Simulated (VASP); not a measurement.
Write the native input for VASP 6.6.1 that does the following.

```yaml
Task: density of states
Functional: PBEsol
Potentials_or_basis: VASP PAW PBE potentials, release 64 (Nb_sv, W_sv)
Cutoff: 400 eV
k_mesh: 5 × 5 × 5
Occupations: fermi-dirac, width 0.05 eV
Spin: no spin polarisation
Dipole_correction: no
k_mesh_for_the_DOS: 8 × 8 × 8
Occupations_for_the_DOS: tetrahedron
Further_INCAR_settings: ALGO = Normal; EDIFF = 1e-06; NBANDS = 20
```

NbW:

```
CELL_PARAMETERS angstrom
0.00000 2.67934 2.67934
2.67934 0.00000 2.67934
2.67934 2.67934 0.00000
ATOMIC_POSITIONS crystal
Nb 0.00000 0.00000 0.00000
W 0.50000 0.50000 0.50000
```

One way to write it, as run:

POSCAR

```
NbW
1.0
    0.0000000000      2.6793400000      2.6793400000
    2.6793400000      0.0000000000      2.6793400000
    2.6793400000      2.6793400000      0.0000000000
Nb W
1 1
Direct
    0.0000000000      0.0000000000      0.0000000000
    0.5000000000      0.5000000000      0.5000000000
```

INCAR.step1

```
SYSTEM = NbW
PREC = Accurate
ENCUT = 400
EDIFF = 1E-6
ISMEAR = -1
SIGMA = 0.05
LREAL = .False.
LASPH = .True.
NELM = 120
ALGO = Normal
ISIF = 2
LWAVE = .False.
LCHARG = .True.
LMAXMIX = 4
GGA = PS
NBANDS = 20
GGA_COMPAT = .False.
NEDOS = 2001
LORBIT = 11
```

KPOINTS.step1

```
regular mesh
0
Gamma
  5 5 5
  0 0 0
```

INCAR.step2

```
SYSTEM = NbW
PREC = Accurate
ENCUT = 400
EDIFF = 1E-6
ISMEAR = -5
SIGMA = 0.05
LREAL = .False.
LASPH = .True.
NELM = 120
ALGO = Normal
ISIF = 2
LWAVE = .False.
LCHARG = .False.
LMAXMIX = 4
GGA = PS
LORBIT = 11
NBANDS = 20
NEDOS = 2001
ICHARG = 11
GGA_COMPAT = .False.
```

KPOINTS.step2

```
regular mesh
0
Gamma
  8 8 8
  0 0 0
```

Potentials or basis: VASP PAW PBE potentials, release 64 (Nb_sv, W_sv).

Launch:

```console
$ cat potpaw_PBE.64/Nb_sv/POTCAR potpaw_PBE.64/W_sv/POTCAR > POTCAR
$ cp INCAR.step1 INCAR
$ cp KPOINTS.step1 KPOINTS
$ mpirun -np 1 vasp_std > vasp.out
$ cp INCAR.step2 INCAR
$ cp KPOINTS.step2 KPOINTS
$ mpirun -np 1 vasp_std > vasp.out
```

Results of the run:

| Item | Value |
| --- | --- |
| Valence electrons inside the program's atomic spheres | Nb 10.78; W 12.11 |

Caveat: the k points lie up to 0.41 Å⁻¹ apart; spin-orbit coupling is left out, which moves the levels of the heavy elements.

Wall time 15 s on 1 thread of AMD EPYC 9R45 96-Core Processor (Zen 5), with other jobs on the host, peak memory 0.12 GiB.
